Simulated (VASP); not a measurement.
**Lanthanum: convergence with the SCF solver and PAW data sets**

How sensitive are energy and pressure of Lanthanum to the SCF solver and PAW data sets? The series runs use PBE. The SCF solver tried: ALGO = Normal; ALGO = Fast; ALGO = VeryFast; ALGO = All; ALGO = Damped; AMIX = 0.1, BMIX = 0.01; AMIX = 0.8; IMIX = 1, AMIX = 0.2. The PAW data sets tried: minimal 64: La; recommended 54: La; gw 64: La_GW; soft 64: La_s. The start is a cell from a database of measured crystal structures.

Method: PBE; plane waves and PAW (La), in the first sound run; inputs show where later runs differ, in VASP 6.6.1.

### 1. Starting point

It takes space group P6_3/mmc (No. 194, hexagonal). The conventional cell has a = 3.770 Å, b = 3.770 Å, c = 12.159 Å, α = 90.00°, β = 90.00°, γ = 120.00°. Nearest to La lie 12 La at 3.74 to 3.77 Å. La has 12 La at 3.74 to 3.77 Å nearest.

### 2. SCF solver: ALGO = Normal

All solvers should reach one answer; they differ in cycles and robustness. PBE, the usual starting point, adds the gradient of the density.

INCAR reads:

```
SYSTEM = La
PREC = Accurate
ENCUT = 400
EDIFF = 1E-06
NELM = 100
ISMEAR = -1
SIGMA = 0.05
LREAL = .FALSE.
ALGO = Normal
GGA = PE
NBANDS = 28
LASPH = .TRUE.
LORBIT = 11
LWAVE = .FALSE.
LCHARG = .FALSE.
KPAR = 4
ISIF = 2
```

POSCAR reads:

```
La
1.0
    3.7700000000      0.0000000000      0.0000000000
   -1.8850000000      3.2649157723      0.0000000000
    0.0000000000      0.0000000000     12.1590000000
La
4
Direct
    0.0000000000      0.0000000000      0.0000000000
    0.0000000000      0.0000000000      0.5000000000
    0.3333333333      0.6666666667      0.7500000000
    0.6666666667      0.3333333333      0.2500000000
```

KPOINTS reads:

```
Automatic mesh
0
Gamma
8 8 3
0 0 0
```

Potentials, in the order of the species: La (PBE family, release 64).

Launch:

```console
> mpirun -np 4 vasp_std
```

The log of the run:

```text
[banner, memory and clock lines left out]
running    4 mpi-ranks, on    1 nodes
 distrk:  each k-point on    1 cores,    4 groups
 distr:  one band on    1 cores,    1 groups

 POSCAR found type information on POSCAR La
 POSCAR found :  1 types and       4 ions
 LDA part: xc-table for (Slater+PW92), standard interpolation
 POSCAR, INCAR and KPOINTS ok, starting setup
 FFT: planning ... GRIDC
 FFT: planning ... GRID_SOFT
 FFT: planning ... GRID
 WAVECAR not read
 entering main loop
       N       E                     dE             d eps       ncg     rms          rms(c)
DAV:   1     0.536004357207E+03    0.53600E+03   -0.12640E+04  1128   0.171E+03
DAV:   2     0.940248010377E+02   -0.44198E+03   -0.43492E+03  1656   0.406E+02
DAV:   3    -0.534063009636E+01   -0.99365E+02   -0.97873E+02  1928   0.237E+02
DAV:   4    -0.174598034271E+02   -0.12119E+02   -0.11785E+02  2104   0.810E+01
DAV:   5    -0.193234090477E+02   -0.18636E+01   -0.17925E+01  2200   0.305E+01    0.490E+00
DAV:   6    -0.195362245127E+02   -0.21282E+00   -0.23892E+00  2160   0.115E+01    0.245E+00
DAV:   7    -0.195605501272E+02   -0.24326E-01   -0.30232E-01  2184   0.435E+00    0.639E-01
DAV:   8    -0.195666888313E+02   -0.61387E-02   -0.36326E-02  2160   0.140E+00    0.218E-01
DAV:   9    -0.195681989349E+02   -0.15101E-02   -0.47221E-03  2128   0.482E-01    0.146E-01
DAV:  10    -0.195694387038E+02   -0.12398E-02   -0.44604E-03  1840   0.419E-01    0.456E-02
DAV:  11    -0.195694234948E+02    0.15209E-04   -0.46934E-04  2208   0.199E-01    0.323E-02
DAV:  12    -0.195694024367E+02    0.21058E-04   -0.77110E-05  2064   0.606E-02    0.188E-02
DAV:  13    -0.195694107714E+02   -0.83347E-05   -0.36520E-05  1912   0.432E-02    0.297E-03
DAV:  14    -0.195694085165E+02    0.22549E-05   -0.25191E-06  1376   0.183E-02    0.372E-03
DAV:  15    -0.195694078569E+02    0.65956E-06   -0.11665E-06  1048   0.154E-02
   1 F= -.19569408E+02 E0= -.19543694E+02  d E =-.514282E-01
```

The job ended after 21 s (4 MPI ranks of Intel Xeon 6975P-C (Granite Rapids), shared host; peak memory 1 GiB; 72 s of CPU time).

The logs omit lines about the potential files and the build; timing stands in the text.

From OUTCAR (step 2):

```text
ion  position               nearest neighbor table
   1  0.000  0.000  0.000-
   2  0.000  0.000  0.500-
   3  0.333  0.667  0.750-
   4  0.667  0.333  0.250-

  LATTYP: Found a hexagonal cell.
 ALAT       =     3.7700000000
 C/A-ratio  =     3.2251989390

 Subroutine GETGRP returns: Found 24 space group operations
 (whereof 12 operations were pure point group operations)

The static configuration has the point symmetry D_3d.
 The point group associated with its full space group is D_6h.

 Found     20 irreducible k-points:

   k-points           NKPTS =     20   k-points in BZ     NKDIM =     20   number of bands    NBANDS=     28

   dimension x,y,z NGX =    28 NGY =   28 NGZ =   80
   dimension x,y,z NGXF=    56 NGYF=   56 NGZF=  160

   ENCUT  =  400.0 eV  29.40 Ry    5.42 a.u.   6.15  6.15 19.83*2*pi/ulx,y,z

   NELECT =      44.0000    total number of electrons

 k-points in reciprocal lattice and weights: Automatic mesh
   0.00000000  0.00000000  0.00000000       0.005
   0.12500000  0.00000000  0.00000000       0.031
   0.25000000  0.00000000  0.00000000       0.031
   0.37500000 -0.00000000  0.00000000       0.031
   0.50000000  0.00000000  0.00000000       0.016
   0.12500000  0.12500000  0.00000000       0.031
   0.25000000  0.12500000  0.00000000       0.062
   0.37500000  0.12500000  0.00000000       0.062
   0.25000000  0.25000000  0.00000000       0.031
[...]
0.25000000  0.25000000  0.33333333       0.062
   0.37500000  0.25000000  0.33333333       0.062

 average (electrostatic) potential at core
       1 -96.4720       2 -96.4720       3 -96.4909       4 -96.4909

 E-fermi :   7.8093

 k-point     1 :       0.0000    0.0000    0.0000
  band No.  band energies     occupation
    ...
     16      -8.0812      2.00000
     17       4.6119      2.00000
     18       5.9187      2.00000
     19       5.9251      2.00000
     20       6.0634      2.00000
     21       8.2950      0.00012
     22       8.4158      0.00001
     23       9.0528      0.00000
     24       9.0586      0.00000
     25       9.0735      0.00000
    ...

 k-point     2 :       0.1250    0.0000    0.0000
  band No.  band energies     occupation
    ...
     16      -8.1074      2.00000
     17       5.0068      2.00000
     18       6.2632      2.00000
     19       6.2763      2.00000
     20       6.4296      2.00000
     21       7.8872      0.34758
     22       8.1414      0.00261
     23       8.3531      0.00004
     24       8.4021      0.00001
     25       8.5826      0.00000
    ...

 k-point     3 :       0.2500    0.0000    0.0000
  band No.  band energies     occupation
    ...
     18       6.5461      2.00000
     19       6.6009      2.00000
     20       7.0123      2.00000
     21       7.4817      1.99715
     22       7.6338      1.94195
     23       7.9791      0.06482
     24       8.0376      0.02058
     25       8.5707      0.00000
     26       8.6079      0.00000
     27       9.1204      0.00000
    ...

  Total       -0.1431936     -0.1431936     -0.1838287      0.0000000      0.0000000     -0.0000000
  in kB       -1.5329323     -1.5329323     -1.9679443      0.0000000      0.0000000     -0.0000000
  external PRESSURE =      -1.6779363 kB  Pullay stress =       0.0000000 kB

  energy-cutoff  :      400.00
  volume of cell :      149.66
      direct lattice vectors                 reciprocal lattice vectors
     3.770000000  0.000000000  0.000000000     0.265251989  0.153143307  0.000000000
    -1.885000000  3.264915772  0.000000000     0.000000000  0.306286615  0.000000000
     0.000000000  0.000000000 12.159000000     0.000000000  0.000000000  0.082243606

 POSITION                                       TOTAL-FORCE (eV/Angst)
 -----------------------------------------------------------------------------------
      0.00000      0.00000      0.00000        -0.000000      0.000000      0.000000
      0.00000      0.00000      6.07950        -0.000000      0.000000      0.000000
     -0.00000      2.17661      9.11925        -0.000000      0.000000      0.000000
      1.88500      1.08831      3.03975         0.000000      0.000000     -0.000000
 -----------------------------------------------------------------------------------
    total drift:                               -0.000000     -0.000000      0.000000

  FREE ENERGIE OF THE ION-ELECTRON SYSTEM (eV)
  ---------------------------------------------------
  free  energy   TOTEN  =       -19.5694078569 eV

  energy  without entropy=      -19.5179796239  energy(sigma->0) =      -19.54369374

 total charge
# of ion       s       p       d       f       tot
--------------------------------------------------
    1        2.065   5.554   0.885   0.086   8.591
    2        2.065   5.554   0.885   0.086   8.591
    3        2.067   5.560   0.878   0.078   8.584
    4        2.067   5.560   0.878   0.078   8.584
--------------------------------------------------
tot          8.265  22.228   3.527   0.329  34.349

[... 3 further parts left out ...]
```

The k-mesh is coarse for a metal.

This step gave:

| Quantity | Value |
| --- | --- |
| electronic steps | 15 |
| electrons | 44 |
| bands | 28 |
| irreducible k points | 20 |
| symmetry operations | 24 |
| free energy (TOTEN) | -19.57 eV |
| energy at zero smearing | -19.54 eV |
| Fermi energy | 7.809 eV |
| pressure | -0.1678 GPa |
| metallic | yes |

The series starts at -4.8859 eV an atom and -0.17 GPa, after 15 cycles in 21 s.

### 3. SCF solver: ALGO = Fast

INCAR, as its differences from that of step 2:

```diff
@@ -8,3 +8,3 @@
 LREAL = .FALSE.
-ALGO = Normal
+ALGO = Fast
 GGA = PE
```

POSCAR is that of step 2.

KPOINTS is that of step 2.

Launch:

```console
> mpirun -np 4 vasp_std
```

The log of the run:

```text
[... set-up lines as in an earlier step ...]
 entering main loop
       N       E                     dE             d eps       ncg     rms          rms(c)
[... 5 cycles as in an earlier step ...]
RMM:   6    -0.194218144040E+02   -0.98405E-01   -0.12692E+00  1577   0.116E+01    0.284E+00
RMM:   7    -0.195136868229E+02   -0.91872E-01   -0.94903E-01  1992   0.514E+00    0.298E-01
RMM:   8    -0.195425704275E+02   -0.28884E-01   -0.27727E-01  2214   0.202E+00    0.358E-01
RMM:   9    -0.195554508035E+02   -0.12880E-01   -0.11005E-01  2238   0.117E+00    0.458E-01
[...]
RMM:  53    -0.195693902995E+02   -0.11896E-05   -0.12220E-05  1177   0.316E-02    0.473E-04
RMM:  54    -0.195693913797E+02   -0.10802E-05   -0.11116E-05  1147   0.257E-02    0.449E-04
RMM:  55    -0.195693923271E+02   -0.94737E-06   -0.96926E-06  1130   0.250E-02
   1 F= -.19569392E+02 E0= -.19543679E+02  d E =-.514272E-01
```

Elapsed: 72 s, on 4 MPI ranks; peak memory 1 GiB; 4.3 min of CPU time.

From OUTCAR (step 3):

```text
  Total       -0.1457751     -0.1457751     -0.1868261      0.0000000      0.0000000      0.0000000
  in kB       -1.5605677     -1.5605677     -2.0000319      0.0000000      0.0000000      0.0000000
  external PRESSURE =      -1.7070558 kB  Pullay stress =       0.0000000 kB

 POSITION                                       TOTAL-FORCE (eV/Angst)
 -----------------------------------------------------------------------------------
      0.00000      0.00000      0.00000        -0.000000      0.000000      0.000000
      0.00000      0.00000      6.07950        -0.000000      0.000000      0.000000
     -0.00000      2.17661      9.11925         0.000000      0.000000      0.000000
      1.88500      1.08831      3.03975        -0.000000     -0.000000     -0.000000
 -----------------------------------------------------------------------------------
    total drift:                               -0.000000      0.000000      0.000000

  FREE ENERGIE OF THE ION-ELECTRON SYSTEM (eV)
  ---------------------------------------------------
  free  energy   TOTEN  =       -19.5693923271 eV

  energy  without entropy=      -19.5179650854  energy(sigma->0) =      -19.54367871

[... 2 parts as in an earlier step ...]

[... 1 further part left out ...]
[key lines of the parts left out:]
E-fermi :   7.8093
```

Against the first of the series the energy stays within 0.01 meV an atom and the pressure within 0.01 GPa, after 55 cycles in 72 s.

### 4. SCF solver: ALGO = VeryFast

INCAR, as its differences from that of step 3:

```diff
@@ -8,3 +8,3 @@
 LREAL = .FALSE.
-ALGO = Fast
+ALGO = VeryFast
 GGA = PE
```

POSCAR is that of step 3.

KPOINTS is that of step 3.

Launch:

```console
> mpirun -np 4 vasp_std
```

The log of the run:

```text
[... set-up lines as in an earlier step ...]
 entering main loop
       N       E                     dE             d eps       ncg     rms          rms(c)
RMM:   1     0.581574011603E+03    0.58157E+03   -0.10432E+04   560   0.168E+03
RMM:   2     0.418768208973E+03   -0.16281E+03   -0.13056E+03   560   0.426E+02
RMM:   3     0.504719761950E+03    0.85952E+02    0.87626E+02   560   0.701E+02
RMM:   4     0.444173892487E+03   -0.60546E+02   -0.34117E+02   560   0.728E+02
[...]
RMM:  98     0.474144370153E+03   -0.36847E+00   -0.28620E+00  2235   0.132E+01    0.334E+00
RMM:  99     0.474181105990E+03    0.36736E-01    0.81753E-02  2238   0.113E+01    0.327E+00
RMM: 100     0.474189804252E+03    0.86983E-02   -0.16858E-01  2239   0.112E+01
 -----------------------------------------------------------------------------
|                                                                             |
|           W    W    AA    RRRRR   N    N  II  N    N   GGGG   !!!           |
|           W    W   A  A   R    R  NN   N  II  NN   N  G    G  !!!           |
|           W    W  A    A  R    R  N N  N  II  N N  N  G       !!!           |
|           W WW W  AAAAAA  RRRRR   N  N N  II  N  N N  G  GGG   !            |
|           WW  WW  A    A  R   R   N   NN  II  N   NN  G    G                |
|           W    W  A    A  R    R  N    N  II  N    N   GGGG   !!!           |
|                                                                             |
|     The electronic self-consistency was not achieved in the given           |
|     number of steps (NELM). The forces and other quantities evaluated       |
|     might not be reliable so examine the results carefully. If you find     |
|     spurious results, we suggest increasing NELM, if you were close to      |
|     convergence or switching to a different ALGO or adjusting the           |
|     density mixing parameters otherwise.                                    |
|                                                                             |
 -----------------------------------------------------------------------------

   1 F= 0.47418980E+03 E0= 0.47427915E+03  d E =-.178692E+00
```

The job ended after 2 min (4 MPI ranks; peak memory 1.1 GiB).

OUTCAR, selected parts (step 4):

```text
 k-point     1 :       0.0000    0.0000    0.0000
  band No.  band energies     occupation
    ...
     17      14.5107      2.00000
     18      15.8823      2.00000
     19      16.1959      1.99965
     20      16.4526      1.94275
     21      16.5223      1.78769
     22      16.8375      0.03029
     23      16.9003      0.00872
     24      17.0825      0.00023
     25      17.1079      0.00014
     26      32.4772      0.00000
    ...

  Total        3.3953774      3.3953774     -2.5847222     -0.0000000      0.0000000      0.0000000
  in kB       36.3485792     36.3485792    -27.6702614     -0.0000000      0.0000000      0.0000000
  external PRESSURE =      15.0089656 kB  Pullay stress =       0.0000000 kB

 POSITION                                       TOTAL-FORCE (eV/Angst)
 -----------------------------------------------------------------------------------
      0.00000      0.00000      0.00000        -0.000000      0.000000     -0.000000
      0.00000      0.00000      6.07950        -0.000000      0.000000     -0.000000
     -0.00000      2.17661      9.11925        -0.000000      0.000000      0.000000
      1.88500      1.08831      3.03975         0.000000     -0.000000     -0.000000
 -----------------------------------------------------------------------------------
    total drift:                               -0.000000      0.000000      0.000000

  FREE ENERGIE OF THE ION-ELECTRON SYSTEM (eV)
  ---------------------------------------------------
  free  energy   TOTEN  =       474.1898042519 eV

  energy  without entropy=      474.3684965739  energy(sigma->0) =      474.27915041

[... 9 parts as in an earlier step ...]

[... 10 further parts left out ...]
[key lines of the parts left out:]
E-fermi :  16.6288
```

The electronic loop ended without reaching EDIFF, so its numbers are not used.

At the end rms(c) stands at 3e-01, with no steady fall over the second half of the cycles shown.

### 5. SCF solver: ALGO = All

INCAR, as its differences from that of step 4:

```diff
@@ -8,3 +8,3 @@
 LREAL = .FALSE.
-ALGO = VeryFast
+ALGO = All
 GGA = PE
```

POSCAR is that of step 4.

KPOINTS is that of step 4.

Launch:

```console
> mpirun -np 4 vasp_std
```

The log of the run:

```text
[... set-up lines as in an earlier step ...]
 entering main loop
       N       E                     dE             d eps       ncg     rms           ort
DAV:   1     0.536004357207E+03    0.53600E+03   -0.13414E+04   560   0.190E+03
DAV:   2     0.940248010377E+02   -0.44198E+03   -0.43492E+03   560   0.406E+02
DAV:   3    -0.534063009636E+01   -0.99365E+02   -0.97873E+02   560   0.237E+02
DAV:   4    -0.174598034271E+02   -0.12119E+02   -0.11785E+02   560   0.810E+01
DAV:   5    -0.193234090477E+02   -0.18636E+01   -0.17925E+01   560   0.305E+01
SDA:   6    -0.192758783472E+02    0.47531E-01   -0.17925E+01   560   0.818E+00   0.000E+00
 gam= 0.000 g(H,U,f)=  0.814E+00 0.378E-02 0.291E-03 ort(H,U,f) = 0.000E+00 0.000E+00 0.000E+00
 gam= 0.000 trial= 0.400  step=  0.1400 mean=  0.4000
CGA:   7    -0.193332664176E+02   -0.57388E-01   -0.57274E-01   560   0.713E+00   0.244E-03
 gam= 0.871 g(H,U,f)=  0.711E+00 0.177E-02 0.848E-04 ort(H,U,f) =-0.230E-02 0.242E-02 0.121E-03
 gam= 0.871 trial= 0.374  step=  0.2359 mean=  0.3740
[...]
gam= 0.627 trial= 0.699  step=  0.9064 mean=  0.6993
CGA:  35    -0.195693997583E+02   -0.38901E-05   -0.37741E-05   560   0.479E-05   0.112E-05
 gam= 0.640 g(H,U,f)=  0.474E-05 0.449E-07 0.576E-08 ort(H,U,f) = 0.110E-05 0.147E-07 0.710E-08
 gam= 0.640 trial= 0.720  step=  0.9334 mean=  0.7200
CGA:  36    -0.195694024040E+02   -0.26457E-05   -0.25691E-05   560   0.323E-05   0.716E-06
 gam= 0.674 g(H,U,f)=  0.315E-05 0.659E-07 0.145E-07 ort(H,U,f) = 0.774E-06-0.436E-07-0.150E-07
 gam= 0.674 trial= 0.741  step=  0.9784 mean=  0.7414
CGA:  37    -0.195694042614E+02   -0.18574E-05   -0.18139E-05   560   0.238E-05   0.368E-06
 gam= 0.738 g(H,U,f)=  0.226E-05 0.983E-07 0.214E-07 ort(H,U,f) = 0.434E-06-0.539E-07-0.125E-07
 gam= 0.738 trial= 0.765  step=  0.9605 mean=  0.7651
CGA:  38    -0.195694055507E+02   -0.12893E-05   -0.12731E-05   560   0.178E-05   0.175E-06
 gam= 0.750 g(H,U,f)=  0.167E-05 0.933E-07 0.217E-07 ort(H,U,f) = 0.223E-06-0.404E-07-0.804E-08
 gam= 0.750 trial= 0.785  step=  0.9134 mean=  0.7846
CGA:  39    -0.195694064332E+02   -0.88248E-06   -0.87478E-06   560   0.126E-05   0.134E-06
 gam= 0.708 g(H,U,f)=  0.119E-05 0.601E-07 0.128E-07 ort(H,U,f) = 0.168E-06-0.272E-07-0.620E-08
 gam= 0.708 trial= 0.797  step=  0.8775 mean=  0.7975
 final diagonalization occupied
   1 F= -.19569406E+02 E0= -.19543692E+02  d E =-.514292E-01
```

The job ended after 46 s (4 MPI ranks; peak memory 1.2 GiB).

Parts of OUTCAR (step 5):

```text
  Total       -0.1412025     -0.1412025     -0.1816537      0.0000000      0.0000000      0.0000000
  in kB       -1.5116170     -1.5116170     -1.9446596      0.0000000      0.0000000      0.0000000
  external PRESSURE =      -1.6559645 kB  Pullay stress =       0.0000000 kB

 POSITION                                       TOTAL-FORCE (eV/Angst)
 -----------------------------------------------------------------------------------
      0.00000      0.00000      0.00000         0.000000      0.000000      0.000000
      0.00000      0.00000      6.07950         0.000000      0.000000      0.000000
     -0.00000      2.17661      9.11925        -0.000000      0.000000     -0.000000
      1.88500      1.08831      3.03975        -0.000000      0.000000     -0.000000
 -----------------------------------------------------------------------------------
    total drift:                               -0.000000      0.000000      0.000000

  FREE ENERGIE OF THE ION-ELECTRON SYSTEM (eV)
  ---------------------------------------------------
  free  energy   TOTEN  =       -19.5694064332 eV

  energy  without entropy=      -19.5179772194  energy(sigma->0) =      -19.54369183

[... 2 parts as in an earlier step ...]

[... 1 further part left out ...]
[key lines of the parts left out:]
E-fermi :   7.8092
```

Against the first of the series the energy stays within 0.01 meV an atom and the pressure within 0.01 GPa, after 39 cycles in 46 s.

[end of part 1 of 3]

[Lines on the potential files, build, host, timing and source positions are cut from VASP's logs without a mark.]

[Logs are printed without paths, hosts, clocks, repeated set-up lines and the standing remarks that a program may print on its own settings, such as how far it seeks lower states.]

[Hosts, paths, dates, database ids (printed as entryN), source tags and the programs' standing remarks are cut or masked in the printed files.]

[A measured line is paired with the nearest computed mode of its activity, which favours agreement.]

[In band tables of VASP the shares of atoms and orbitals are scaled to a sum of 1 inside the atoms' spheres.]
